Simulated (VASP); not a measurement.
Computed with PBE GGA, VASP's PBE PAW potentials (set 64) (plane waves; VASP).

Input for VASP

### INCAR
```
SYSTEM = TiS2
PREC = Accurate
ENCUT = 400
EDIFF = 1E-6
NELM = 100
ALGO = Normal
LREAL = .FALSE.
LASPH = .TRUE.
ISMEAR = 1
SIGMA = 0.1
GGA = PE
LMAXMIX = 4
LWAVE = .FALSE.
LCHARG = .FALSE.
IBRION = 2
ISIF = 3
NSW = 60
EDIFFG = -0.02
```

### POSCAR
```
TiS2
1
    1.7091281434    -2.9602971565    -0.0000000000
    1.7091281434     2.9602971565    -0.0000000000
   -0.0000000000     0.0000000000     6.1199729119
Ti S
1 2
Direct
  0.0000000000   0.0000000000   0.0000000000
  0.3333330000   0.6666670000   0.2315888300
  0.6666670000   0.3333330000   0.7684111700
```

**KPOINTS**
```
K-points
0
Gamma
 9 9 5
0 0 0
```

POTCAR, in this order: Ti_sv S (PBE.64 set). Program: vasp_std.

Task: What will the output report for the number of irreducible k-points (NKPTS), number of bands (NBANDS), largest plane-wave count, number of space-group operations, FFT grid (NGX, NGY, NGZ)?

Result: 
The number of irreducible k-points (NKPTS) is 50, the number of bands (NBANDS) is 16 and the largest plane-wave count is 1147. The number of space-group operations comes out as 12 and the FFT grid (NGX, NGY, NGZ) is 24 × 24 × 40.

The compound is TiS2 in the 1T layered structure. This run relaxes it. Symmetry was kept, so distortions that lower it aren't found. The start is the result of an earlier pass.
